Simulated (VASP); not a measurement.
Given:

```yaml
crystal:
  lattice:
    - [1.98578, 1.14649, 6.60479]
    - [-1.98578, 1.14649, 6.60479]
    - [0.00000, -2.29298, 6.60479]
  atoms:
    - { symbol: Na, position: [0.00000, 0.00000, 0.00000] }
    - { symbol: Y, position: [0.50000, 0.50000, 0.50000] }
    - { symbol: S, position: [0.24299, 0.24299, 0.24299] }
    - { symbol: S, position: [0.75701, 0.75701, 0.75701] }
```

Level of theory: r2SCAN meta-GGA, VASP's PBE PAW potentials (set 64) (plane waves; VASP). Settings: 400 eV cut-off, 8×8×8 Γ-centred mesh, Gaussian smearing of 0.010 eV, potentials Na_pv Y_sv S.

**Question.** Give the direction-averaged independent-particle dielectric function (no local fields, no excitons; a broadening of 0.1 eV leaves a tail below the gap, and fine structure carries the noise of the k-mesh).

**Answer.** 
```csv
ħω (eV),ε₁,ε₂
0.00,5.17,0.00
0.20,5.17,0.00
0.40,5.19,0.01
0.70,5.23,0.02
0.90,5.27,0.02
1.20,5.35,0.03
1.40,5.42,0.04
1.70,5.56,0.05
1.90,5.68,0.06
2.10,5.82,0.08
2.40,6.10,0.11
2.60,6.34,0.14
2.90,6.86,0.22
3.10,7.37,0.32
3.40,8.74,0.85
3.60,9.72,2.63
3.80,9.39,4.98
4.10,4.78,5.70
4.30,5.63,3.92
4.60,5.12,4.92
4.80,4.21,4.46
5.10,4.99,3.57
5.30,5.17,3.72
5.60,5.71,4.06
5.80,6.19,4.62
6.00,6.06,5.13
6.30,5.58,8.15
6.50,3.76,8.05
6.80,2.59,7.65
7.00,1.82,7.38
7.30,1.00,7.53
7.50,-0.28,6.75
7.70,-0.28,5.77
8.00,-0.21,5.79
8.20,-1.10,4.97
8.50,-0.40,4.02
8.70,-0.56,4.00
9.00,-0.56,4.08
9.20,-0.88,3.45
9.50,-0.47,3.32
```
ε₂ peaks at 4.0 eV (height 6.9), 4.6 eV (height 4.9), 6.4 eV (height 8.2); ε₁(0) averages 5.17, so the electronic refractive index below the gap tends to √5.17 = 2.27.

The structure comes from a computed database's NaYS2 entry (R-3m); how it stands against other phases isn't given here. It was relaxed first.
